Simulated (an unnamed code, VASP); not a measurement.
# Cross-check of WO2 between VASP and the unnamed code, part 2 of 2

Wanted: the spread between two codes on one cell, functional and k mesh. The cell is taken from a series of runs on this material, whose earlier steps may have relaxed, scaled, displaced or heated it; both programs get it as it stands.

VASP 6.6.1 and the unnamed code.

So far: Set-up; VASP: zone-centre phonons, LDA.

### 3. The unnamed code: zone-centre phonons, LDA

Level of this step: the unnamed code beside VASP: Kohn-Sham DFT, plane waves, LDA (unnamed code).

The unnamed code runs on its PAW soft_1 files.

The same cell, functional (in two slightly different forms) and mesh now go to the unnamed code, which takes its cutoff from its data sets.

Contents of input.yaml:

```yaml
crystal:
  lattice:
    - [2.7927259918, 0.0, 0.0]
    - [-1.3963629959, 2.4427573712, 0.0]
    - [0.0, 0.0, 28.7]
  atoms:
    - { symbol: W, position: [0.3335907275, 0.6671814549, 0.3484320557] }
    - { symbol: O, position: [0.6665379696, 0.3330759392, 0.3906658817] }
    - { symbol: O, position: [0.6665379696, 0.3330759392, 0.3061982298] }
  periodic: [true, true, false]
kpoints:
  mp_grid: { grid: [12, 12, 1] }
hamiltonian:
  xc: lda
  pseudopotentials: { kind: paw, paw: { folder: soft_1 }, xc_functional: pbe }
scf:
  occupations: { method: fixed }
output:
  eigenvalues: true
phonons:
  method: dfpt
```

Run with:

```sh
$ dft run input.yaml --threads 4 --pin off --max-ram 16384MiB --backend cpu --events-out ev --progress --plain --runs-dir out
```

Numbers of over 12 decimals in the logs are rounded to 6 here.

Log:

```text
Warning: crystal.symmetry: narrowed to the stabiliser of the run's FFT grids — unitary ops 4 → 2. A phonons.method: dfpt run fills in the rows of the dynamical matrix that it does not solve by its symmetry operations, which is exact only for operations that map its FFT grids onto themselves: filled in by any other, the frequencies could depend on the order in which like atoms are typed, or, by more than the grids' own error, on where the crystal sits among the grids' points. Excluded: 2 operations. The run can therefore solve more perturbations, solve them on more k-points, or both, and cost more. [rest of the remark cut]
Engine: dft, aarch64-unknown-linux-gnu
Pseudopotentials: kind: paw
Pseudopotential: W, paw, valence charge 14, recommended cutoff 420 eV (normal), soft_1/W.paw
Pseudopotential: O, paw, valence charge 6, recommended cutoff 420 eV (normal), soft_1/O.paw
Functional definition: SPW92
  exchange = slater_x
  correlation = pw_c
Crystal: 3 atoms, lattice volume = 195.790 Å³
Basis set: ecut = 420 eV, 3871 PW (Γ), exchange–correlation on 40×40×384 points (8 copies of the dense FFT grid, shifted against one another)
Bands: 17, of which v1, the nominal top of the filled ones, is band 13 counted from 1 (12 counted from 0)
Symmetry: 4 space group operations
k-points: 43 of 144 (irreducible under 2 space group operations, time reversal used)
Non-local potential: W, projectors of the file, l = 0: 3, l = 1: 2, l = 2: 2, l = 3: 1
Non-local potential: O, projectors of the file, l = 0: 2, l = 1: 2, l = 2: 1
PAW form: soft (Blöchl's): semilocal exchange-correlation on the pseudo side does not see the compensation charge
PAW frozen core: W, regenerated for the run's functional, and the local potential with it (the file was generated under x = pbe(κ = 0.804, μ = 0.219515), c = pbe(β = 0.066725))
PAW frozen core: O, regenerated for the run's functional, and the local potential with it (the file was generated under x = pbe(κ = 0.804, μ = 0.219515), c = pbe(β = 0.066725))
PAW one-centre angular grid: W, 590 points (default); XC on 64 Gauss nodes
PAW one-centre angular grid: O, 110 points (default); XC on 64 Gauss nodes
Initial density: superposition of atomic densities (neutral atoms: chi_scale 0, normalization atom)
Initial wavefunctions: pseudopotential atomic-orbital guess
Functional: x = slater, c = lda
SCF iter   1: F=—  HF=-11244.357812 eV  |F-HF|=—  |Δ(HF+E_count)|=         —  Δρ=6.68e-2  dr2=9.19e0  ethr=3.10e-3  ⟨swp⟩=7.7  Hψ=5110  notcnv=0  defer=69
preconditioner: auto → none  [insulator: Δε(μ)=1.828 eV  Ē_g=13.527 eV  n_scr=16 (ndim 8)  ℏωp=11.3 eV  f_vac=0.801  ε∞_Penn≈1.7]
SCF iter   2: F=—  HF=-11244.529970 eV  |F-HF|=—  |Δ(HF+E_count)|=   1.72e-1  Δρ=7.72e-2  dr2=1.28e1  ethr=3.10e-3  ⟨swp⟩=6.6  Hψ=3427  notcnv=0  defer=65
SCF iter   3: F=—  HF=-11242.186595 eV  |F-HF|=—  |Δ(HF+E_count)|=    2.34e0  Δρ=1.31e-2  dr2=1.08e-1  ethr=3.10e-3  ⟨swp⟩=5.4  Hψ=2699  notcnv=0  defer=62
SCF iter   4: F=—  HF=-11242.165181 eV  |F-HF|=—  |Δ(HF+E_count)|=   2.14e-2  Δρ=5.00e-3  dr2=2.87e-2  ethr=4.16e-4  ⟨swp⟩=3.9  Hψ=2052  notcnv=0  defer=78
SCF iter   5: F=—  HF=-11242.159138 eV  |F-HF|=—  |Δ(HF+E_count)|=   6.04e-3  Δρ=9.67e-4  dr2=2.36e-3  ethr=1.10e-4  ⟨swp⟩=3.9  Hψ=1521  notcnv=0  defer=84
SCF iter   6: F=—  HF=-11242.158802 eV  |F-HF|=—  |Δ(HF+E_count)|=   3.35e-4  Δρ=3.48e-4  dr2=1.50e-4  ethr=9.09e-6  ⟨swp⟩=4.1  Hψ=1864  notcnv=0  defer=86
SCF iter   7: F=—  HF=-11242.158760 eV  |F-HF|=—  |Δ(HF+E_count)|=   4.20e-5  Δρ=3.94e-5  dr2=1.33e-6  ethr=5.78e-7  ⟨swp⟩=4.1  Hψ=1788  notcnv=0  defer=86
SCF iter   8: F=—  HF=-11242.158862 eV  |F-HF|=—  |Δ(HF+E_count)|=   1.02e-4  Δρ=9.87e-6  dr2=8.52e-8  ethr=5.10e-9  ⟨swp⟩=4.0  Hψ=1829  notcnv=0  defer=85
SCF iter   9: F=—  HF=-11242.158862 eV  |F-HF|=—  |Δ(HF+E_count)|=   3.63e-8  Δρ=2.98e-6  dr2=6.33e-9  ethr=3.28e-10  ⟨swp⟩=3.4  Hψ=1538  notcnv=0  defer=85
SCF iter  10: F=—  HF=-11242.158862 eV  |F-HF|=—  |Δ(HF+E_count)|=   2.77e-9  Δρ=6.16e-7  dr2=4.50e-10  ethr=2.43e-11  ⟨swp⟩=4.0  Hψ=1848  notcnv=0  defer=84
SCF iter  11: F=-11242.158862 eV  HF=-11242.158862 eV  |F-HF|=7.28e-12  |Δ(HF+E_count)|=  2.73e-11  Δρ=1.26e-7  dr2=1.61e-11  ethr=1.00e-12  ⟨swp⟩=20.3  Hψ=7686  notcnv=0
SCF 1 converged in 11 iterations: F = -11242.158862 eV  dr2 = 1.61e-11
  greatest PAW one-centre occupation: 0.999 electrons in one spin orbital (limit 2), on the W atom at site 0 (counted from 0), in its partial waves of l = 0
DFPT response loops at Γ: preconditioner auto → none (the input reference at scf.mixing.eps_inf says where Resta's filter doesn't serve); β = 0.50; Broyden in place of MSR1
SCF converged after 11 iterations
Free energy (F): -11242.158862 eV
Harris-Foulkes:  -11242.158862 eV  (|F-HF|=7.28e-12)
Internal energy: -11242.158862 eV  (E = F + TS)
E sigma→0 (E₀):  -11242.158862 eV
Fermi energy:    -6.495546 eV
--- Per-component energies (eV) ---
  E_band       = -711.870666
  E_kinetic    = 757.461353
  E_local      = -55836.283295  (includes V_loc(G=0)·N_el)
  E_nonlocal   = 88.572033
  E_hartree    = 27472.550201
  E_xc         = -406.222073
  E_vxc        = -411.916671  (∫ρ·V_xc dr)
  E_paw        = -8627.054623  (= ΣΔE_a)
  E_vpaw       = -254.806453  (= ΣTr[D̂ρ^β])
  E_aug_tail   = 0.001752  (compensation charges beyond the density's cutoff)
  E_ewald      = 25308.338698
  E_core_change = 0.477092  (= ΣΔE_core)
  E_smearing   = -0.000000  (= −TS)
  E_closure    = -0.000000  (closes the sum)
  Σ components = -11242.158862   (vs F -11242.158862, Δ=0.00e0)
--- Band table (eV; the first three rows and the last of 43) ---
  k-point 0: bands = [... 9 lower, -11.3154, -11.2661, -10.2197, -6.4955, -4.6109, -4.4698, -3.6381, -3.6213]
  k-point 1: bands = [... 9 lower, -11.5865, -11.4046, -10.0468, -6.7540, -4.4628, -4.4416, -3.7527, -3.3784]
  k-point 2: bands = [... 9 lower, -12.0783, -11.7526, -9.8762, -7.4492, -4.3266, -4.0775, -3.8324, -2.8754]
  k-point 42: bands = [... 9 lower, -11.7409, -11.5073, -10.0890, -8.7959, -4.1881, -2.5658, -2.2999, -1.3877]
--- Phonons (Γ-DFPT): 9 representative perturbations + reference, on 43 of 144 k-points (Σ response iterations 42) ---
  ASR residual: 1.859e-4 → 0.000e0 eV/Å²; symmetrization residual: 5.167e-6 eV/Å²
  The last average, over the group as it would stand without the narrowing to the FFT grids, took up to 1.169e-6 eV/Å² of the zone centre's force constants
  ASR residual per site (eV/Å²): 1.23e-5 1.86e-4 1.86e-4
  Γ frequencies (cm⁻¹): 0.00 0.00 0.00 494.46 498.53 500.75 506.68 713.70 727.81
  non-analytic LO–TO correction: not included (Born effective charges unavailable; polar crystals: no LO–TO splitting at Γ)
```

The job ended after 32 s (4 threads of Arm Neoverse V2, shared host; peak memory 0.74 GiB).

In the SCF lines HF is the Harris–Foulkes energy and dr2 the Hartree energy of the density residual, in eV; the loop may stop once dr2 is under the threshold and the program's other checks hold. Hψ counts applications of the Hamiltonian.

### 4. Side by side

Known differences besides the potentials themselves: fixed occupations in the unnamed code, narrow Gaussian smearing in VASP; the unnamed code cuts the interaction across the vacuum, VASP repeats the sheet without a dipole correction; the data sets hold 26 valence electrons in the unnamed code (on its PAW soft_1 files) and 18 in VASP; the cutoff is 420 eV in the unnamed code and 600 eV in VASP; VASP's log shows a relativistic correction to its local exchange, the unnamed code's none. Total energies have different zeros and are not compared.

Compared:

| quantity | unnamed code | VASP | difference |
| --- | --- | --- | --- |
| optical mode 1 (cm⁻¹) | 494.5 | 509.4 | -2.94 % |
| optical mode 2 (cm⁻¹) | 498.5 | 513.6 | -2.93 % |
| optical mode 3 (cm⁻¹) | 500.8 | 517.2 | -3.18 % |
| optical mode 4 (cm⁻¹) | 506.7 | 523.2 | -3.15 % |
| optical mode 5 (cm⁻¹) | 713.7 | 722.4 | -1.21 % |
| optical mode 6 (cm⁻¹) | 727.8 | 740.0 | -1.65 % |

Modes are paired by rising frequency, not by their patterns, so a pair may set unlike modes beside each other; they are those without the splitting of longitudinal modes. Where the cell holds vacuum, a pressure given here is an average over it and none of the material.

### 5. What came out

```yaml
r_m_s_difference_of_the_optical_zone_centre_modes_each_program_s_sorted_by_frequency_zone_centre_phonons_lda: 14 cm⁻¹
difference_in_optical_mode_3_zone_centre_phonons_lda: -3.2 %
```

What this shows: The r.m.s. difference of the optical zone-centre modes, each program's sorted by frequency is 14 cm⁻¹ (zone-centre phonons, LDA). The data sets hold unlike numbers of valence electrons (26 in the unnamed code and 18 in VASP), so part of the differences may come from the potentials. Among the rows given in per cent, the largest difference of the zone-centre phonons, LDA pair is in optical mode 3, -3.2 %. How closely two codes agree says nothing of how well the functional describes the real material.

[Lines on the potential files, build, host, timing and source positions are cut from VASP's logs without a mark.]

[Logs are printed without paths, hosts, clocks, repeated set-up lines and the standing remarks that a program may print on its own settings, such as how far it seeks lower states.]

[Hosts, paths, dates, database ids (printed as entryN), source tags and the programs' standing remarks are cut or masked in the printed files.]

[VASP runs that did not converge can be left out without a line of their own.]
